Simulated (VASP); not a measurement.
# Ti2FeO4 (Fd-3m) in VASP: single point with revPBE

Aim: the single point of Ti2FeO4 with revPBE.

Program: VASP 6.6.1. These are calculated values, not measurements. Logs are shortened: lines on timing, memory, paths and dates and some standing lists are left out, and cuts for length are marked.

**1. The structure**

The structure is cubic, space group Fd-3m (No. 227). The conventional cell has a = 8.651 Å, b = 8.651 Å, c = 8.651 Å, α = 90.00°, β = 90.00°, γ = 90.00°. Around Fe (site symmetry -43m) lie 4 O at 2.04 Å. Around Ti (site symmetry -3m) lie 6 O at 2.07 Å. O (site symmetry 3m) is surrounded by 1 Fe at 2.04 Å and 3 Ti at 2.07 Å.

The cell was built by a generator and needn't be a form met in nature.

**2. Single point, revPBE**

Contents of INCAR:

```
ALGO     = Normal         # electronic algorithm
EDIFF    = 1E-6           # SCF threshold, eV
ENCUT    = 520            # plane-wave cutoff, eV
GGA      = RE             # functional
ISIF     = 2              # what is computed and relaxed
ISMEAR   = -5             # smearing method
LASPH    = T              # aspherical terms in the spheres
LCHARG   = F              # write CHGCAR
LREAL    = F              # projectors in reciprocal space
LWAVE    = F              # write WAVECAR
NBANDS   = 69             # bands
NELM     = 100            # most SCF steps
PREC     = Accurate       # precision mode
SIGMA    = 0.1            # smearing width, eV
```

Contents of KPOINTS:

```
k-points
0
Gamma
  5 5 5
```

Contents of POSCAR:

```
Ti2FeO4
1.0
    0.0000000000      4.3253341000      4.3253341000
    4.3253341000      0.0000000000      4.3253341000
    4.3253341000      4.3253341000      0.0000000000
Fe Ti O
2 4 8
Direct
    0.0000000000      0.0000000000      0.0000000000
    0.2500000000      0.2500000000      0.2500000000
    0.6250000000      0.6250000000      0.6250000000
    0.1250000000      0.6250000000      0.6250000000
    0.6250000000      0.6250000000      0.1250000000
    0.6250000000      0.1250000000      0.6250000000
    0.3860000000      0.3860000000      0.3860000000
    0.4080000000      0.8640000000      0.8640000000
    0.3860000000      0.3860000000      0.8420000000
    0.8640000000      0.4080000000      0.8640000000
    0.8420000000      0.3860000000      0.3860000000
    0.8640000000      0.8640000000      0.8640000000
    0.3860000000      0.8420000000      0.3860000000
    0.8640000000      0.8640000000      0.4080000000
```

Potentials or basis: VASP PAW PBE potentials, release 64 (Fe, Ti_sv, O).

The run is started by

```bash
cat potpaw_PBE.64/Fe/POTCAR potpaw_PBE.64/Ti_sv/POTCAR potpaw_PBE.64/O/POTCAR > POTCAR
mpirun -np 1 vasp_std > vasp.out
```

OUTCAR:

```text
EDIFF = 1E-6
   ENCUT = 520
   GGA = RE
   ISIF = 2
   ISMEAR = -5
   LASPH = T
   LREAL = F
   NELM = 100
   PREC = Accurate

 ion  position               nearest neighbor table
   1  0.000  0.000  0.000-   8 2.04  10 2.04  14 2.04  12 2.04
   2  0.250  0.250  0.250-   9 2.04  11 2.04  13 2.04   7 2.04
   3  0.625  0.625  0.625-   8 2.07   9 2.07  10 2.07  11 2.07  13 2.07  14 2.07
   4  0.125  0.625  0.625-   7 2.07  12 2.07  10 2.07   9 2.07  13 2.07  14 2.07
   5  0.625  0.625  0.125-   7 2.07  12 2.07  10 2.07  11 2.07   8 2.07  13 2.07
   6  0.625  0.125  0.625-   7 2.07  12 2.07   9 2.07  11 2.07   8 2.07  14 2.07
   7  0.386  0.386  0.386-   2 2.04   4 2.07   5 2.07   6 2.07
   8  0.408  0.864  0.864-   1 2.04   3 2.07   5 2.07   6 2.07
   9  0.386  0.386  0.842-   2 2.04   3 2.07   4 2.07   6 2.07
  10  0.864  0.408  0.864-   1 2.04   3 2.07   4 2.07   5 2.07
  11  0.842  0.386  0.386-   2 2.04   3 2.07   5 2.07   6 2.07
  12  0.864  0.864  0.864-   1 2.04   4 2.07   5 2.07   6 2.07
  13  0.386  0.842  0.386-   2 2.04   3 2.07   4 2.07   5 2.07
  14  0.864  0.864  0.408-   1 2.04   3 2.07   4 2.07   6 2.07

  LATTYP: Found a face centered cubic cell.
 ALAT       =     8.6506682000

  Lattice vectors:

 A1 = (   0.0000000000,   4.3253341000,   4.3253341000)
 A2 = (   4.3253341000,   0.0000000000,   4.3253341000)
 A3 = (   4.3253341000,   4.3253341000,   0.0000000000)

Analysis of symmetry for initial positions (statically):
=====================================================================
 Subroutine PRICEL returns:
 Original cell was already a primitive cell.

 Routine SETGRP: Setting up the symmetry group for a
 face centered cubic supercell.

 Subroutine GETGRP returns: Found 48 space group operations
 (whereof 24 operations were pure point group operations)
 out of a pool of 48 trial point group operations.

The static configuration has the point symmetry T_d .
 The point group associated with its full space group is O_h .

Analysis of symmetry for dynamics (positions and initial velocities):
=====================================================================
 Subroutine PRICEL returns:
 Original cell was already a primitive cell.

 Routine SETGRP: Setting up the symmetry group for a
 face centered cubic supercell.

 Subroutine GETGRP returns: Found 48 space group operations
 (whereof 24 operations were pure point group operations)
 out of a pool of 48 trial point group operations.

The dynamic configuration has the point symmetry T_d .
 The point group associated with its full space group is O_h .

 Subroutine INISYM returns: Found 48 space group operations
 (whereof 24 operations are pure point group operations),
 and found     1 'primitive' translations

----------------------------------------------------------------------------------------

                                     Primitive cell

  volume of cell :     161.8412

  direct lattice vectors                    reciprocal lattice vectors
     0.000000000  4.325334100  4.325334100    -0.115598007  0.115598007  0.115598007
     4.325334100  0.000000000  4.325334100     0.115598007 -0.115598007  0.115598007
     4.325334100  4.325334100  0.000000000     0.115598007  0.115598007 -0.115598007

  length of vectors
     6.116946146  6.116946146  6.116946146     0.200221621  0.200221621  0.200221621

  position of ions in fractional coordinates (direct lattice)
     0.000000000  0.000000000  0.000000000
     0.250000000  0.250000000  0.250000000
     0.625000000  0.625000000  0.625000000
     0.125000000  0.625000000  0.625000000
     0.625000000  0.625000000  0.125000000
     0.625000000  0.125000000  0.625000000
     0.386000000  0.386000000  0.386000000
     0.408000000  0.864000000  0.864000000
     0.386000000  0.386000000  0.842000000
     0.864000000  0.408000000  0.864000000
     0.842000000  0.386000000  0.386000000
     0.864000000  0.864000000  0.864000000
     0.386000000  0.842000000  0.386000000
     0.864000000  0.864000000  0.408000000

  ion indices of the primitive-cell ions
   primitive index   ion index
                 1           1
                 2           2
                 3           3
                 4           4
                 5           5
                 6           6
                 7           7
                 8           8
                 9           9
                10          10
                11          11
                12          12
                13          13
                14          14

----------------------------------------------------------------------------------------

 KPOINTS: k-points

Automatic generation of k-mesh.
 Grid dimensions read from file:
 generate k-points for:    5    5    5

 Generating k-lattice:

  Cartesian coordinates                     Fractional coordinates (reciprocal lattice)
    -0.023119601  0.023119601  0.023119601     0.200000000  0.000000000  0.000000000
     0.023119601 -0.023119601  0.023119601     0.000000000  0.200000000  0.000000000
     0.023119601  0.023119601 -0.023119601     0.000000000  0.000000000  0.200000000

  Length of vectors
     0.040044324  0.040044324  0.040044324

  Shift w.r.t. Gamma in fractional coordinates (k-lattice)
     0.000000000  0.000000000  0.000000000

 TETIRR: Found     24 inequivalent tetrahedra from      750

 Subroutine IBZKPT returns following result:
 ===========================================

 Found     10 irreducible k-points:

 Following reciprocal coordinates:
            Coordinates               Weight
  0.000000  0.000000  0.000000      1.000000
  0.200000  0.000000  0.000000      8.000000
  0.400000  0.000000  0.000000      8.000000
  0.200000  0.200000  0.000000      6.000000
  0.400000  0.200000  0.000000     24.000000
 -0.400000  0.200000  0.000000     24.000000
 -0.200000  0.200000  0.000000     12.000000
  0.400000  0.400000  0.000000      6.000000
 -0.400000  0.400000  0.000000     12.000000
 -0.400000  0.400000  0.200000     24.000000
   k-points           NKPTS =     10   k-points in BZ     NKDIM =     10   number of bands    NBANDS=     69
   number of dos      NEDOS =    301   number of ions     NIONS =     14
   total plane-waves  NPLWV = 110592
   dimension x,y,z NGX =    48 NGY =   48 NGZ =   48
   dimension x,y,z NGXF=    96 NGYF=   96 NGZF=   96
   ions per type =               2   4   8
   NGX,Y,Z   is equivalent  to a cutoff of  13.05, 13.05, 13.05 a.u.
   NGXF,Y,Z  is equivalent  to a cutoff of  26.09, 26.09, 26.09 a.u.
 SYSTEM =  unknown system
   PREC   = accura    normal or accurate (medium, high low for compatibility)
   ISTART =      0    job   : 0-new  1-cont  2-samecut
   ICHARG =      2    charge: 1-file 2-atom 10-const
   ISPIN  =      1    spin polarized calculation?
   LNONCOLLINEAR =      F non collinear calculations
   LSORBIT =      F    spin-orbit coupling
   LASPH  =      T    aspherical Exc in radial PAW
   ENCUT  =  520.0 eV  38.22 Ry    6.18 a.u.  11.37 11.37 11.37*2*pi/ulx,y,z
   NELM   =    100;   NELMIN=  2; NELMDL= -5     # of ELM steps
   EDIFF  = 0.1E-05   stopping-criterion for ELM
   LREAL  =      F    real-space projection
   EDIFFG = 0.1E-04   stopping-criterion for IOM
   NSW    =      0    number of steps for IOM
   IBRION =     -1    ionic relax: 0-MD 1-quasi-New 2-CG
   NFREE  =      0    steps in history (QN), initial steepest desc. (CG)
   ISIF   =      2    stress and relaxation
   ISYM   =      2    0-nonsym 1-usesym 2-fastsym
   POTIM  = 0.5000    time-step for ionic-motion
   TEBEG  =    0.0;   TEEND  =   0.0 temperature during run
   PSTRESS=    0.0 pullay stress
   NELECT =     112.0000    total number of electrons
   NUPDOWN=      -1.0000    fix difference up-down
   EMIN   =  10.00;   EMAX   =-10.00  energy-range for DOS
   EFERMI =   0.00;   METHOD = LEGACY
   ISMEAR =    -5;   SIGMA  =   0.10  broadening in eV -4-tet -1-fermi 0-gaus
   EFERMI_NEDOS =   21; number of points for ismear=-14 and -15
   IALGO  =     38    algorithm
   IMIX   =      4    mixing-type and parameters
     AMIX     =   0.40;   BMIX     =  1.00
     AMIX_MAG =   1.60;   BMIX_MAG =  1.00
  volume/ion in A,a.u.               =      11.56        78.01
  Fermi-wavevector in a.u.,A,eV,Ry     =   1.448053  2.736424 28.529486  2.096858
  Thomas-Fermi vector in A             =   2.565938
   LORBIT       =      0    0 simple, 1 ext, 2 COOP (PROOUT), +10 PAW based schemes
   GGA     = RE    functional components
   LHFCALC =     F    Hartree Fock is set to
   AEXX    =    0.0000 exact exchange contribution
   IVDW    =     0    specifies the selected vdW correction
   LEPSILON=     F    determine dielectric tensor
   LRPA    =     F    only Hartree local field effects (RPA)
 non-spin polarized calculation
 Fermi weights with tetrahedron method with Bloechl corrections
  energy-cutoff  :      520.00
  volume of cell :      161.84
 maximum number of plane-waves:      4380
 NGX is ok and might be reduce to    48
   NGX = 23   NGY = 23   NGZ = 23

 number of electron     111.9999988 magnetization

 Free energy of the ion-electron system (eV)
  ---------------------------------------------------
  ext. energy  EPLUGINS =         0.00000000
  ---------------------------------------------------
  free energy    TOTEN  =      -111.81508091 eV

  energy without entropy =     -111.81508091  energy(sigma->0) =     -111.81508091

 E-fermi :   6.6772     XC(G=0): -11.0109

 val. band max:        6.6803837898   @ k =   0.4000   0.2000   0.0000
 cond. band min:       6.6678696841   @ k =   0.0000   0.0000   0.0000
 fundamental gap:     -0.0125141057
 Fermi energy:         6.6772432219

 k-point     1 :       0.0000    0.0000    0.0000
  band No.  band energies     occupation
      1     -51.8399      2.00000
      2     -51.7889      2.00000
      3     -51.7889      2.00000
      4     -51.7889      2.00000
      5     -28.3735      2.00000
      6     -28.1746      2.00000
[... 60 lines left out ...]
     67       8.0666      0.00000
     68       8.0984      0.00000

 k-point     2 :       0.2000    0.0000    0.0000
  band No.  band energies     occupation
      1     -51.8363      2.00000
      2     -51.7924      2.00000
      3     -51.7889      2.00000
      4     -51.7889      2.00000
      5     -28.3455      2.00000
      6     -28.1650      2.00000
[... 60 lines left out ...]
     67       7.9865      0.00000
     68       8.0726      0.00000

 k-point     3 :       0.4000    0.0000    0.0000
  band No.  band energies     occupation
      1     -51.8289      2.00000
      2     -51.8000      2.00000
      3     -51.7889      2.00000
      4     -51.7889      2.00000
      5     -28.2973      2.00000
      6     -28.1302      2.00000
[... 486 lines left out ...]
     67       8.0353      0.00000
     68       8.0438      0.00000

 k-point    10 :      -0.4000    0.4000    0.2000
  band No.  band energies     occupation
      1     -51.8208      2.00000
      2     -51.8081      2.00000
      3     -51.7889      2.00000
      4     -51.7889      2.00000
      5     -28.2312      2.00000
      6     -28.1587      2.00000
[... 60 lines left out ...]
     67       7.9917      0.00000
     68       7.9936      0.00000
 [bands above 68 left out]

------------------------ aborting loop because EDIFF is reached ----------------------------------------

  FORCE on cell =-STRESS in cart. coord.  units (eV):
  Direction    XX          YY          ZZ          XY          YZ          ZX
  --------------------------------------------------------------------------------------
  -------------------------------------------------------------------------------------
  Total       -8.5547248     -8.5547248     -8.5547248      0.0000000      0.0000000      0.0000000
  in kB      -84.6891262    -84.6891262    -84.6891262      0.0000000      0.0000000      0.0000000
  external PRESSURE =     -84.6891262 kB  Pullay stress =       0.0000000 kB

 VOLUME and BASIS-vectors are now :
 -----------------------------------------------------------------------------
  energy-cutoff  :      520.00
  volume of cell :      161.84
      direct lattice vectors                 reciprocal lattice vectors
     0.000000000  4.325334100  4.325334100    -0.115598007  0.115598007  0.115598007
     4.325334100  0.000000000  4.325334100     0.115598007 -0.115598007  0.115598007
     4.325334100  4.325334100  0.000000000     0.115598007  0.115598007 -0.115598007

 POSITION                                       TOTAL-FORCE (eV/Angst)
 -----------------------------------------------------------------------------------
      0.00000      0.00000      0.00000        -0.000000     -0.000000     -0.000000
      2.16267      2.16267      2.16267        -0.000000     -0.000000     -0.000000
      5.40667      5.40667      5.40667        -0.000000     -0.000000     -0.000000
      5.40667      3.24400      3.24400        -0.000000     -0.000000     -0.000000
      3.24400      3.24400      5.40667        -0.000000     -0.000000     -0.000000
      3.24400      5.40667      3.24400        -0.000000     -0.000000     -0.000000
      3.33916      3.33916      3.33916        -0.211295     -0.211295     -0.211295
      7.47418      5.50182      5.50182         0.211295     -0.211295     -0.211295
      5.31151      5.31151      3.33916         0.211295      0.211295     -0.211295
      5.50182      7.47418      5.50182        -0.211295      0.211295     -0.211295
      3.33916      5.31151      5.31151        -0.211295      0.211295      0.211295
      7.47418      7.47418      7.47418         0.211295      0.211295      0.211295
      5.31151      3.33916      5.31151         0.211295     -0.211295      0.211295
      5.50182      5.50182      7.47418        -0.211295     -0.211295      0.211295
 -----------------------------------------------------------------------------------
    total drift:                                0.000000      0.000000      0.000000

  FREE ENERGIE OF THE ION-ELECTRON SYSTEM (eV)
  ---------------------------------------------------
  free  energy   TOTEN  =      -111.8150809067 eV

  energy  without entropy=     -111.8150809067  energy(sigma->0) =     -111.81508091
```

It took 3.5 min on 1 thread of Intel Xeon Platinum 8375C at 2.90GHz (Ice Lake), shared host; peak memory 0.37 GiB.

Results:

| Item | Value |
| --- | --- |
| Free energy | -111.8151 eV |
| Pressure | -8.5 GPa |
| Largest force | 0.366 eV/Å |
| Band gap on the k mesh | none (metal or under the smearing width) |

Forces on the atoms (eV/Å):
```
Fe   0.000  0.000  0.000
Fe   0.000  0.000  0.000
Ti   0.000  0.000  0.000
Ti   0.000  0.000  0.000
Ti   0.000  0.000  0.000
Ti   0.000  0.000  0.000
O   -0.211 -0.211 -0.211
O    0.211 -0.211 -0.211
O    0.211  0.211 -0.211
O   -0.211  0.211 -0.211
O   -0.211  0.211  0.211
O    0.211  0.211  0.211
O    0.211 -0.211  0.211
O   -0.211 -0.211  0.211
```

Caveat: the PAW data sets were made with another functional, which shifts forces and pressure a little; the run has no spin polarisation; semilocal functionals often make such compounds metallic where correlation or magnetic order opens a gap, which also shifts bond lengths; tetrahedron occupations give inexact forces and stress in metals.
